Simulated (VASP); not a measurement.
# How plane-wave cutoff and k-mesh change a VASP run on ZrPbO3, part 2 of 3

Aim: find how far the plane-wave cutoff and k-mesh must be pushed for ZrPbO3, and what that costs. The series runs use r2SCAN. The start is a computed cell from the Materials Project.

VASP 6.6.1; r2SCAN; plane waves and PAW (Zr_sv, Pb_d, O).

Still holding for the runs below: Spin-orbit coupling is off here; with elements this heavy it splits and shifts levels by tenths of an eV or more.

So far. Step 5 (Plane-wave cutoff: ENCUT = 400): Against the run before the energy moves by +17.04 meV an atom and the pressure by +5.78 GPa, after 15 cycles in 37 s.

## (6) Plane-wave cutoff: ENCUT = 460

The input, INCAR:

```
SYSTEM = ZrPbO3
PREC = Accurate
ENCUT = 460
EDIFF = 1E-06
NELM = 100
ISMEAR = -1
SIGMA = 0.05
LREAL = .FALSE.
ALGO = Normal
METAGGA = R2SCAN
LASPH = .TRUE.
NBANDS = 28
LORBIT = 11
LWAVE = .FALSE.
LCHARG = .FALSE.
KPAR = 4
ISIF = 2
```

The input, POSCAR:

```
ZrPbO3
1.0
    4.1763560000      0.0000000000      0.0000000000
    0.0000000000      2.9806970000      3.0669830000
    0.0000000000     -2.9806970000      3.0669830000
Zr Pb O
1 1 3
Direct
    0.5000000000      0.5068830000      0.5068830000
    0.0000000000      0.9450220000      0.9450220000
    0.5000000000      0.0320340000      0.5631540000
    0.5000000000      0.5631540000      0.0320340000
    0.0000000000      0.5599060000      0.5599060000
```

The input, KPOINTS:

```
Automatic mesh
0
Gamma
6 5 5
0 0 0
```

Potentials, in the order of the species: Zr_sv, Pb_d and O (PBE family, release 64).

The run is started by

```console
> mpirun -np 4 vasp_std
```

The log of the run:

```text
[... set-up lines as in an earlier step ...]
 entering main loop
       N       E                     dE             d eps       ncg     rms          rms(c)
DAV:   1     0.424165380041E+03    0.42417E+03   -0.20954E+04  2016   0.164E+03
DAV:   2    -0.707155348359E+02   -0.49488E+03   -0.47261E+03  2200   0.473E+02
DAV:   3    -0.130196450249E+03   -0.59481E+02   -0.58452E+02  2952   0.169E+02
DAV:   4    -0.134101688478E+03   -0.39052E+01   -0.38953E+01  3400   0.338E+01
[...]
DAV:  13    -0.110569353794E+03   -0.21367E-04   -0.10121E-04  2772   0.145E-01    0.991E-03
DAV:  14    -0.110569353497E+03    0.29702E-06   -0.14644E-05  2840   0.293E-02    0.388E-03
DAV:  15    -0.110569353606E+03   -0.10915E-06   -0.29201E-06  1928   0.119E-02
   1 F= -.11056935E+03 E0= -.11056935E+03  d E =-.369654E-10
```

The job ended after 45 s (4 MPI ranks of AMD EPYC 9R14 (Zen 4), shared host; peak memory 0.74 GiB; 2.9 min of CPU time).

OUTCAR, selected parts (step 6):

```text
  Total       -2.6603747     -2.7164669     -2.8663054      0.0000000      0.0000000      0.0000000
  in kB      -55.8208806    -56.9978259    -60.1417876      0.0000000      0.0000000      0.0000000
  external PRESSURE =     -57.6534980 kB  Pullay stress =       0.0000000 kB

 POSITION                                       TOTAL-FORCE (eV/Angst)
 -----------------------------------------------------------------------------------
      2.08818      0.00000      3.10920         0.000000      0.000000     -0.009146
      0.00000      0.00000      5.79673         0.000000      0.000000     -0.149281
      2.08818     -1.58311      1.82543         0.000000      0.133357      0.088496
      2.08818      1.58311      1.82543         0.000000     -0.133357      0.088496
      0.00000      0.00000      3.43444         0.000000      0.000000     -0.018565
 -----------------------------------------------------------------------------------
    total drift:                                0.000000     -0.000000     -0.002479

  FREE ENERGIE OF THE ION-ELECTRON SYSTEM (eV)
  ---------------------------------------------------
  free  energy   TOTEN  =      -110.5693536059 eV

  energy  without entropy=     -110.5693536059  energy(sigma->0) =     -110.56935361

[... 1 part as in an earlier step ...]

[... 2 further parts left out ...]
[key lines of the parts left out:]
E-fermi :   5.6287
```

Against the run before the energy moves by +11.56 meV an atom and the pressure by +3.23 GPa, after 15 cycles in 45 s.

## (7) Plane-wave cutoff: ENCUT = 520

INCAR, as its differences from that of step 6:

```diff
@@ -2,3 +2,3 @@
 PREC = Accurate
-ENCUT = 460
+ENCUT = 520
 EDIFF = 1E-06
```

POSCAR is that of step 6.

KPOINTS is that of step 6.

The run is started by

```console
> mpirun -np 4 vasp_std
```

The log of the run:

```text
[... set-up lines as in an earlier step ...]
 entering main loop
       N       E                     dE             d eps       ncg     rms          rms(c)
DAV:   1     0.455336448612E+03    0.45534E+03   -0.22488E+04  2016   0.178E+03
DAV:   2    -0.635420429378E+02   -0.51888E+03   -0.49538E+03  2156   0.496E+02
DAV:   3    -0.129819808167E+03   -0.66278E+02   -0.65148E+02  2932   0.181E+02
DAV:   4    -0.134067662698E+03   -0.42479E+01   -0.42391E+01  3396   0.358E+01
[...]
DAV:  13    -0.110556501496E+03   -0.21185E-04   -0.10950E-04  2764   0.146E-01    0.106E-02
DAV:  14    -0.110556500935E+03    0.56117E-06   -0.14805E-05  2908   0.301E-02    0.406E-03
DAV:  15    -0.110556501076E+03   -0.14093E-06   -0.34067E-06  1964   0.129E-02
   1 F= -.11055650E+03 E0= -.11055650E+03  d E =-.422661E-10
```

The job ended after 45 s (4 MPI ranks; peak memory 0.83 GiB; 2.9 min of CPU time).

Parts of OUTCAR (step 7):

```text
  Total       -2.4209653     -2.4744346     -2.6369653      0.0000000      0.0000000      0.0000000
  in kB      -50.7975129    -51.9194238    -55.3296966      0.0000000      0.0000000      0.0000000
  external PRESSURE =     -52.6822111 kB  Pullay stress =       0.0000000 kB

 POSITION                                       TOTAL-FORCE (eV/Angst)
 -----------------------------------------------------------------------------------
      2.08818      0.00000      3.10920         0.000000      0.000000     -0.009018
      0.00000      0.00000      5.79673         0.000000      0.000000     -0.147969
      2.08818     -1.58311      1.82543         0.000000      0.134161      0.088359
      2.08818      1.58311      1.82543         0.000000     -0.134161      0.088359
      0.00000      0.00000      3.43444         0.000000      0.000000     -0.019731
 -----------------------------------------------------------------------------------
    total drift:                                0.000000     -0.000001     -0.003773

  FREE ENERGIE OF THE ION-ELECTRON SYSTEM (eV)
  ---------------------------------------------------
  free  energy   TOTEN  =      -110.5565010761 eV

  energy  without entropy=     -110.5565010761  energy(sigma->0) =     -110.55650108

[... 1 part as in an earlier step ...]

[... 2 further parts left out ...]
[key lines of the parts left out:]
E-fermi :   5.6225
```

Against the run before the energy moves by +2.57 meV an atom and the pressure by +0.50 GPa, after 15 cycles in 45 s.

## (8) Plane-wave cutoff: ENCUT = 640

INCAR, as its differences from that of step 7:

```diff
@@ -2,3 +2,3 @@
 PREC = Accurate
-ENCUT = 520
+ENCUT = 640
 EDIFF = 1E-06
```

POSCAR is that of step 7.

KPOINTS is that of step 7.

The run is started by

```console
> mpirun -np 4 vasp_std
```

The log of the run:

```text
[... set-up lines as in an earlier step ...]
 entering main loop
       N       E                     dE             d eps       ncg     rms          rms(c)
DAV:   1     0.512395427226E+03    0.51240E+03   -0.25117E+04  2016   0.207E+03
DAV:   2    -0.600486269377E+02   -0.57244E+03   -0.54890E+03  2228   0.544E+02
DAV:   3    -0.128962584736E+03   -0.68914E+02   -0.67531E+02  2772   0.192E+02
DAV:   4    -0.134071389539E+03   -0.51088E+01   -0.50933E+01  3536   0.399E+01
[...]
DAV:  13    -0.110567508358E+03   -0.19599E-04   -0.10844E-04  2772   0.149E-01    0.980E-03
DAV:  14    -0.110567508150E+03    0.20859E-06   -0.14881E-05  2844   0.302E-02    0.353E-03
DAV:  15    -0.110567508293E+03   -0.14338E-06   -0.28034E-06  1920   0.122E-02
   1 F= -.11056751E+03 E0= -.11056751E+03  d E =-.531590E-10
```

Elapsed: 72 s, on 4 MPI ranks; peak memory 1 GiB; 4.8 min of CPU time.

OUTCAR, selected parts (step 8):

```text
  Total       -2.4922689     -2.5469244     -2.7157934      0.0000000      0.0000000      0.0000000
  in kB      -52.2936276    -53.4404284    -56.9836953      0.0000000      0.0000000      0.0000000
  external PRESSURE =     -54.2392504 kB  Pullay stress =       0.0000000 kB

 POSITION                                       TOTAL-FORCE (eV/Angst)
 -----------------------------------------------------------------------------------
      2.08818      0.00000      3.10920         0.000000      0.000000     -0.008757
      0.00000      0.00000      5.79673         0.000000      0.000000     -0.149908
      2.08818     -1.58311      1.82543         0.000000      0.137179      0.088776
      2.08818      1.58311      1.82543         0.000000     -0.137179      0.088776
      0.00000      0.00000      3.43444         0.000000      0.000000     -0.018888
 -----------------------------------------------------------------------------------
    total drift:                                0.000000      0.000001     -0.000823

  FREE ENERGIE OF THE ION-ELECTRON SYSTEM (eV)
  ---------------------------------------------------
  free  energy   TOTEN  =      -110.5675082932 eV

  energy  without entropy=     -110.5675082931  energy(sigma->0) =     -110.56750829

[... 1 part as in an earlier step ...]

[... 2 further parts left out ...]
[key lines of the parts left out:]
E-fermi :   5.6083
```

Against the run before the energy moves by -2.20 meV an atom and the pressure by -0.16 GPa, after 15 cycles in 72 s.

## (9) Plane-wave cutoff: ENCUT = 800

INCAR, as its differences from that of step 8:

```diff
@@ -2,3 +2,3 @@
 PREC = Accurate
-ENCUT = 640
+ENCUT = 800
 EDIFF = 1E-06
```

POSCAR is that of step 8.

KPOINTS is that of step 8.

The run is started by

```console
> mpirun -np 4 vasp_std
```

The log of the run:

```text
[... set-up lines as in an earlier step ...]
 entering main loop
       N       E                     dE             d eps       ncg     rms          rms(c)
DAV:   1     0.559985482342E+03    0.55999E+03   -0.28292E+04  2016   0.242E+03
DAV:   2    -0.433476267262E+02   -0.60333E+03   -0.57827E+03  2132   0.596E+02
DAV:   3    -0.127937181096E+03   -0.84590E+02   -0.81688E+02  2712   0.211E+02
DAV:   4    -0.134024121334E+03   -0.60869E+01   -0.60696E+01  3536   0.446E+01
[...]
DAV:  13    -0.110573879688E+03   -0.20318E-04   -0.11321E-04  2740   0.150E-01    0.106E-02
DAV:  14    -0.110573879118E+03    0.57031E-06   -0.15483E-05  2888   0.312E-02    0.388E-03
DAV:  15    -0.110573879278E+03   -0.16016E-06   -0.33516E-06  1968   0.132E-02
   1 F= -.11057388E+03 E0= -.11057388E+03  d E =-.484519E-10
```

The job ended after 96 s (4 MPI ranks; peak memory 1.3 GiB).

From OUTCAR (step 9):

```text
  Total       -2.4049656     -2.4615769     -2.6318255      0.0000000      0.0000000      0.0000000
  in kB      -50.4618000    -51.6496373    -55.2218514      0.0000000      0.0000000      0.0000000
  external PRESSURE =     -52.4444296 kB  Pullay stress =       0.0000000 kB

 POSITION                                       TOTAL-FORCE (eV/Angst)
 -----------------------------------------------------------------------------------
      2.08818      0.00000      3.10920         0.000000      0.000000     -0.008883
      0.00000      0.00000      5.79673         0.000000      0.000000     -0.151950
      2.08818     -1.58311      1.82543         0.000000      0.137939      0.089075
      2.08818      1.58311      1.82543         0.000000     -0.137939      0.089075
      0.00000      0.00000      3.43444         0.000000      0.000000     -0.017318
 -----------------------------------------------------------------------------------
    total drift:                                0.000000     -0.000001      0.001010

  FREE ENERGIE OF THE ION-ELECTRON SYSTEM (eV)
  ---------------------------------------------------
  free  energy   TOTEN  =      -110.5738792783 eV

  energy  without entropy=     -110.5738792782  energy(sigma->0) =     -110.57387928

[... 1 part as in an earlier step ...]

[... 2 further parts left out ...]
[key lines of the parts left out:]
E-fermi :   5.6116
```

Against the run before the energy moves by -1.27 meV an atom and the pressure by +0.18 GPa, after 15 cycles in 96 s.

## (10) The plane-wave cutoff series as a table

This step: convergence of r2SCAN results with the cutoff; plane waves and PAW (VASP 6.6.1).

This step runs nothing: it gathers the runs above.

Differences are taken from the run with ENCUT = 800. Results of the series, by row:

```
    setting     status  energy less the reference (meV/atom)  pressure (GPa)  largest force difference (meV/Å)  gap (eV)  SCF cycles  wall time (s)
ENCUT = 240  converged                                -267.3           -78.6                             74.38     3.357          14             23
ENCUT = 300  converged                                -110.1          -34.34                             41.69     3.408          15             25
ENCUT = 360  converged                                -27.69          -14.77                             26.02     3.391          15             37
ENCUT = 400  converged                                -10.65          -8.991                             10.74     3.387          15             37
ENCUT = 460  converged                                0.9051          -5.765                             4.582     3.383          15             45
ENCUT = 520  converged                                 3.476          -5.268                             3.981     3.382          15             45
ENCUT = 640  converged                                 1.274          -5.424                             2.042     3.384          15             72
ENCUT = 800  converged                                     0          -5.244                                 0     3.385          15             96
```

## (11) K-mesh: 2 2 2

This step: r2SCAN; plane waves and PAW (Zr_sv, Pb_d, O) (VASP 6.6.1).

The sum over the zone converges with the mesh, fast for insulators and slowly for metals.

INCAR, as its differences from that of step 9:

```diff
@@ -2,3 +2,3 @@
 PREC = Accurate
-ENCUT = 800
+ENCUT = 520
 EDIFF = 1E-06
@@ -15,3 +15,3 @@
 LCHARG = .FALSE.
-KPAR = 4
+NCORE = 4
 ISIF = 2
```

POSCAR is that of step 9.

The input, KPOINTS:

```
Automatic mesh
0
Gamma
2 2 2
0 0 0
```

The run is started by

```console
> mpirun -np 4 vasp_std
```

The log of the run:

```text
[banner, memory and clock lines left out]
running    4 mpi-ranks, on    1 nodes
 distrk:  each k-point on    4 cores,    1 groups
 distr:  one band on    4 cores,    1 groups

 POSCAR found type information on POSCAR ZrPbO
 POSCAR found :  3 types and       5 ions
 [... a notice as in an earlier step ...]

 LDA part: xc-table for (None), standard interpolation
 POSCAR, INCAR and KPOINTS ok, starting setup
 FFT: planning ... GRIDC
 FFT: planning ... GRID_SOFT
 FFT: planning ... GRID
 WAVECAR not read
 entering main loop
       N       E                     dE             d eps       ncg     rms          rms(c)
DAV:   1     0.450999195964E+03    0.45100E+03   -0.22465E+04   336   0.179E+03
DAV:   2    -0.701464859120E+02   -0.52115E+03   -0.49889E+03   372   0.497E+02
DAV:   3    -0.130401067094E+03   -0.60255E+02   -0.59433E+02   488   0.175E+02
DAV:   4    -0.133915785817E+03   -0.35147E+01   -0.35042E+01   556   0.328E+01
DAV:   5    -0.134054694617E+03   -0.13891E+00   -0.13888E+00   444   0.470E+00    0.273E+01
DAV:   6    -0.109754273000E+03    0.24300E+02   -0.29697E+01   444   0.506E+01    0.829E+00
DAV:   7    -0.110236933078E+03   -0.48266E+00   -0.20192E+00   392   0.912E+00    0.561E+00
DAV:   8    -0.110365563457E+03   -0.12863E+00   -0.80031E-01   436   0.101E+01    0.247E+00
DAV:   9    -0.110302558647E+03    0.63005E-01   -0.19980E-01   472   0.417E+00    0.613E-01
DAV:  10    -0.110302364872E+03    0.19378E-03   -0.19256E-02   488   0.113E+00    0.171E-01
DAV:  11    -0.110303173741E+03   -0.80887E-03   -0.22692E-03   512   0.417E-01    0.857E-02
DAV:  12    -0.110303241557E+03   -0.67816E-04   -0.16752E-04   472   0.137E-01    0.388E-02
DAV:  13    -0.110303257212E+03   -0.15655E-04   -0.76093E-05   428   0.150E-01    0.970E-03
DAV:  14    -0.110303258655E+03   -0.14437E-05   -0.14585E-05   452   0.296E-02    0.438E-03
DAV:  15    -0.110303258532E+03    0.12314E-06   -0.23291E-06   328   0.117E-02
   1 F= -.11030326E+03 E0= -.11030326E+03  d E =-.377671E-10
```

Wall time 12 s (4 MPI ranks); peak memory 0.43 GiB; 46 s of CPU time.

Parts of OUTCAR (step 11):

```text
   k-points           NKPTS =      6   k-points in BZ     NKDIM =      6   number of bands    NBANDS=     28

   ENCUT  =  520.0 eV  38.22 Ry    6.18 a.u.   7.77  7.95  7.95*2*pi/ulx,y,z

   NELECT =      44.0000    total number of electrons

 E-fermi :   5.8310

 k-point     1 :       0.0000    0.0000    0.0000
  band No.  band energies     occupation
    ...
     18       3.2998      2.00000
     19       3.4494      2.00000
     20       3.4647      2.00000
     21       3.4881      2.00000
     22       3.9053      2.00000
     23       8.5205      0.00000
     24       9.0218      0.00000
     25       9.2067      0.00000
     26      10.3319      0.00000
     27      11.3904      0.00000
    ...

  Total       -2.5904605     -2.0965460     -1.9671378      0.0000000      0.0000000      0.0000000
  in kB      -54.3539167    -43.9904357    -41.2751490      0.0000000      0.0000000      0.0000000
  external PRESSURE =     -46.5398338 kB  Pullay stress =       0.0000000 kB

 POSITION                                       TOTAL-FORCE (eV/Angst)
 -----------------------------------------------------------------------------------
      2.08818      0.00000      3.10920         0.000000     -0.000000     -1.248650
      0.00000      0.00000      5.79673         0.000000     -0.000000     -0.258225
      2.08818     -1.58311      1.82543         0.000000     -0.044355      0.507344
      2.08818      1.58311      1.82543         0.000000      0.044355      0.507344
      0.00000      0.00000      3.43444         0.000000     -0.000000      0.492187
 -----------------------------------------------------------------------------------
    total drift:                                0.000000     -0.000001     -0.005465

  FREE ENERGIE OF THE ION-ELECTRON SYSTEM (eV)
  ---------------------------------------------------
  free  energy   TOTEN  =      -110.3032585320 eV

  energy  without entropy=     -110.3032585320  energy(sigma->0) =     -110.30325853

[... 4 parts as in an earlier step ...]

[... 11 further parts left out ...]
```

Numbers from this step:

| Quantity | Value |
| --- | --- |
| irreducible k-points | 6 |
| free energy (TOTEN) | -110.3033 eV |
| Fermi energy | 5.831 eV |
| pressure | -4.654 GPa |
| conduction bottom at k | 0, 0.5, 0 |
| least direct gap at k | 0, 0.5, 0 |
| gap on the k-mesh | 3.067 eV |
| least direct gap on the k-mesh | 3.346 eV |

The series starts at -22.0607 eV an atom and -4.65 GPa, after 15 cycles in 12 s.

## (12) K-mesh: 3 3 3

INCAR, as its differences from that of step 11:

```diff
@@ -15,3 +15,4 @@
 LCHARG = .FALSE.
-NCORE = 4
+KPAR = 2
+NCORE = 2
 ISIF = 2
```

POSCAR is that of step 11.

The input, KPOINTS:

```
Automatic mesh
0
Gamma
3 3 3
0 0 0
```

The run is started by

```console
> mpirun -np 4 vasp_std
```

The log of the run:

```text
[banner, memory and clock lines left out]
running    4 mpi-ranks, on    1 nodes
[...]
[... a notice as in an earlier step ...]

 LDA part: xc-table for (None), standard interpolation
 POSCAR, INCAR and KPOINTS ok, starting setup
[...]
entering main loop
       N       E                     dE             d eps       ncg     rms          rms(c)
DAV:   1     0.464123427664E+03    0.46412E+03   -0.22342E+04   448   0.180E+03
DAV:   2    -0.686671808745E+02   -0.53279E+03   -0.51147E+03   496   0.495E+02
DAV:   3    -0.129383363553E+03   -0.60716E+02   -0.59799E+02   640   0.174E+02
DAV:   4    -0.134106199639E+03   -0.47228E+01   -0.47132E+01   784   0.360E+01
[...]
DAV:  13    -0.110552009708E+03   -0.18509E-04   -0.10907E-04   620   0.157E-01    0.852E-03
DAV:  14    -0.110552010336E+03   -0.62813E-06   -0.16363E-05   616   0.295E-02    0.310E-03
DAV:  15    -0.110552010411E+03   -0.75051E-07   -0.20129E-06   416   0.101E-02
   1 F= -.11055201E+03 E0= -.11055201E+03  d E =-.191622E-10
```

Run time: 14 s. Hardware: 4 MPI ranks; peak memory 0.58 GiB; 54 s of CPU time.

OUTCAR, selected parts (step 12):

```text
  Total       -2.5389890     -2.4647460     -2.6141787      0.0000000      0.0000000      0.0000000
  in kB      -53.2739257    -51.7161340    -54.8515809      0.0000000      0.0000000      0.0000000
  external PRESSURE =     -53.2805469 kB  Pullay stress =       0.0000000 kB

 POSITION                                       TOTAL-FORCE (eV/Angst)
 -----------------------------------------------------------------------------------
      2.08818      0.00000      3.10920         0.000000     -0.000000     -0.154832
      0.00000      0.00000      5.79673         0.000000     -0.000000     -0.146208
      2.08818     -1.58311      1.82543         0.000000      0.105549      0.139385
      2.08818      1.58311      1.82543         0.000000     -0.105549      0.139385
      0.00000      0.00000      3.43444         0.000000     -0.000000      0.022270
 -----------------------------------------------------------------------------------
    total drift:                                0.000000     -0.000001     -0.003910

  FREE ENERGIE OF THE ION-ELECTRON SYSTEM (eV)
  ---------------------------------------------------
  free  energy   TOTEN  =      -110.5520104109 eV

  energy  without entropy=     -110.5520104109  energy(sigma->0) =     -110.55201041

[... 1 part as in an earlier step ...]

[... 2 further parts left out ...]
[key lines of the parts left out:]
E-fermi :   5.4149
```

Against the run before the energy moves by -49.75 meV an atom and the pressure by -0.67 GPa, after 15 cycles in 14 s.

(Continued in part 3 of 3.)

[Lines on the potential files, build, host, timing and source positions are cut from VASP's logs without a mark.]

[Logs are printed without paths, hosts, clocks, repeated set-up lines and the standing remarks that a program may print on its own settings, such as how far it seeks lower states.]

[Hosts, paths, dates, database ids (printed as entryN), source tags and the programs' standing remarks are cut or masked in the printed files.]

[A measured line is paired with the nearest computed mode of its activity, which favours agreement.]

[In band tables of VASP the shares of atoms and orbitals are scaled to a sum of 1 inside the atoms' spheres.]
